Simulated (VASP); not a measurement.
All values below come from PBE GGA, VASP's PBE PAW potentials (set 64) (plane waves; VASP 6.6.1).

The input files of a VASP run:

File KPOINTS:
```
Automatic mesh
0
Gamma
6 6 6
0 0 0
```

**INCAR**
```
! general
SYSTEM =Cs
PREC   =Accurate
ENCUT  =300
LREAL  =.FALSE.
LASPH  =.TRUE.   ! aspherical one-centre terms

! electronic loop
EDIFF  =1E-6
NELM   =100   ! most electronic steps
ALGO   =Normal
LMAXMIX=4

! smearing
ISMEAR =-1
SIGMA  =0.05   ! width (eV)

! functional
GGA    =PE   ! PBE

! ions
ISIF   =2   ! forces and stress, cell fixed

! output
LWAVE  =.FALSE.
LCHARG =.FALSE.
```

POSCAR:
```
Cs
5.4728480
 -0.5773502206   0.5773502206   0.5773502206
  0.5773502206  -0.5773502206   0.5773502206
  0.5773502206   0.5773502206  -0.5773502206
Cs
1
Direct
  0.0000000000   0.0000000000   0.0000000000
```

POTCAR, in this order: Cs_sv (PBE.64 set). Program: vasp_std.

The resulting files:

OUTCAR:
```
 ion  position               nearest neighbor table
   1  0.000  0.000  0.000-
  LATTYP: Found a body centered cubic cell.
 ALAT       =     6.3195000000
 Subroutine PRICEL returns:
 Original cell was already a primitive cell.
 Subroutine GETGRP returns: Found 48 space group operations
The static configuration has the point symmetry O_h .
The dynamic configuration has the point symmetry O_h .
 Subroutine INISYM returns: Found 48 space group operations
 Subroutine IBZKPT returns following result:
 Found     16 irreducible k-points:

 Following reciprocal coordinates:
            Coordinates               Weight
  0.000000  0.000000  0.000000      1.000000
  0.166667  0.000000  0.000000     12.000000
  0.333333  0.000000  0.000000     12.000000
  0.500000  0.000000  0.000000      6.000000
  0.166667  0.166667  0.000000     24.000000
  0.333333  0.166667 -0.000000     48.000000
  0.333333  0.333333  0.000000      8.000000
  0.166667  0.166667  0.166667      8.000000
  0.333333  0.166667  0.166667     12.000000
 -0.166667  0.166667  0.166667      6.000000
...
```

OSZICAR:
```
       N       E                     dE             d eps       ncg     rms          rms(c)
DAV:   1     0.468293142329E+02    0.46829E+02   -0.22209E+03   256   0.518E+02
DAV:   2     0.414777559538E+01   -0.42682E+02   -0.42247E+02   304   0.108E+02
DAV:   3    -0.773410002424E+00   -0.49212E+01   -0.49207E+01   272   0.422E+01
DAV:   4    -0.841443374990E+00   -0.68033E-01   -0.68031E-01   480   0.617E+00
DAV:   5    -0.841479460355E+00   -0.36085E-04   -0.36085E-04   344   0.963E-02    0.141E-01
DAV:   6    -0.842429739710E+00   -0.95028E-03   -0.12521E-03   432   0.201E-01    0.945E-02
DAV:   7    -0.843812082969E+00   -0.13823E-02   -0.39165E-03   328   0.376E-01    0.368E-02
DAV:   8    -0.843894977176E+00   -0.82894E-04   -0.13341E-04   392   0.824E-02    0.396E-03
DAV:   9    -0.843896563967E+00   -0.15868E-05   -0.22049E-06   416   0.859E-03    0.227E-03
DAV:  10    -0.843896264880E+00    0.29909E-06   -0.11131E-06   368   0.563E-03
   1 F= -.84389626E+00 E0= -.83495544E+00  d E =-.178816E-01
```

### OUTCAR
```
------------------------ aborting loop because EDIFF is reached ----------------------------------------
  FORCE on cell =-STRESS in cart. coord.  units (eV):
  Direction    XX          YY          ZZ          XY          YZ          ZX
  --------------------------------------------------------------------------------------
  Total       -0.1134810     -0.1134810     -0.1134810      0.0000000      0.0000000     -0.0000000
  in kB       -1.4408394     -1.4408394     -1.4408394      0.0000000      0.0000000     -0.0000000
  external PRESSURE =      -1.4408394 kB  Pullay stress =       0.0000000 kB
  volume of cell :      126.19
      direct lattice vectors                 reciprocal lattice vectors
    -3.159750000  3.159750000  3.159750000     0.000000000  0.158240367  0.158240367
     3.159750000 -3.159750000  3.159750000     0.158240367  0.000000000  0.158240367
     3.159750000  3.159750000 -3.159750000     0.158240367  0.158240367  0.000000000
 POSITION                                       TOTAL-FORCE (eV/Angst)
 -----------------------------------------------------------------------------------
      0.00000      0.00000      0.00000        -0.000000     -0.000000      0.000000
 -----------------------------------------------------------------------------------
    total drift:                                0.000000      0.000000     -0.000000
  FREE ENERGIE OF THE ION-ELECTRON SYSTEM (eV)
  ---------------------------------------------------
  free  energy   TOTEN  =        -0.8438962649 eV

  energy  without entropy=       -0.8260146180  energy(sigma->0) =       -0.83495544
```
(Selected blocks of OUTCAR.)

At this cut-off the stress carries a Pulay error, which pulls relaxed volumes low.

The structure comes from a computed database's Cs entry; how it stands against other phases isn't given here. The cell was not relaxed at this level.
